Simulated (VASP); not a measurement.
Computed with PBEsol GGA, VASP's PBE PAW potentials (set 64) (plane waves; VASP).

The input files of a VASP run:

**KPOINTS**
```
Automatic
0
gamma
 14 14 14
```

### POSCAR
```
ZrC
1.0
  0.0000000000   2.3199763872   2.3199763872
  2.3199763872   0.0000000000   2.3199763872
  2.3199763872   2.3199763872   0.0000000000
Zr C
1 1
direct
  0.0000000000   0.0000000000   0.0000000000
  0.5000000000   0.5000000000   0.5000000000
```

INCAR:
```
SYSTEM = ZrC
PREC = Accurate; ENCUT = 620; LREAL = .FALSE.
LASPH = .TRUE.
EDIFF = 1E-6; NELM = 100; ALGO = Normal
LMAXMIX = 4
ISMEAR = 1; SIGMA = 0.1
GGA = PS
IBRION = 2; NSW = 40; ISIF = 3
EDIFFG = -0.02; PSTRESS = 50
LWAVE = .FALSE.; LCHARG = .FALSE.
```

POTCAR, in this order: Zr_sv C (PBE.64 set). Program: vasp_std.

Problem. Predict the energy per atom (σ→0), pressure, band gap (on the k-mesh).

Solution. 
```
Quantity                                                    Result
------------------------  ----------------------------------------
energy per atom (σ→0)                              -10283 meV/atom
band gap (on the k-mesh)  none (metal, semimetal or under 0.01 eV)
pressure                                                  4.91 GPa
```

File OSZICAR:
```
...
DAV:   7    -0.205835523059E+02    0.11100E+00   -0.61719E-01  2956   0.649E+00    0.668E+00
DAV:   8    -0.205696373002E+02    0.13915E-01   -0.12698E-01  2684   0.327E+00    0.135E+00
DAV:   9    -0.205663724018E+02    0.32649E-02   -0.26498E-02  3048   0.109E+00    0.488E-01
DAV:  10    -0.205664726010E+02   -0.10020E-03   -0.18455E-03  2880   0.542E-01    0.314E-01
DAV:  11    -0.205663249766E+02    0.14762E-03   -0.57299E-04  2832   0.187E-01    0.204E-02
DAV:  12    -0.205663233975E+02    0.15791E-05   -0.79365E-06  3384   0.336E-02    0.103E-02
DAV:  13    -0.205663232060E+02    0.19153E-06   -0.25636E-07  1576   0.535E-03
   1 F= -.19786960E+02 E0= -.19786885E+02  d E =-.197870E+02
```

The compound is ZrC in the rock salt structure. It was relaxed first under an external pressure of 5 GPa.
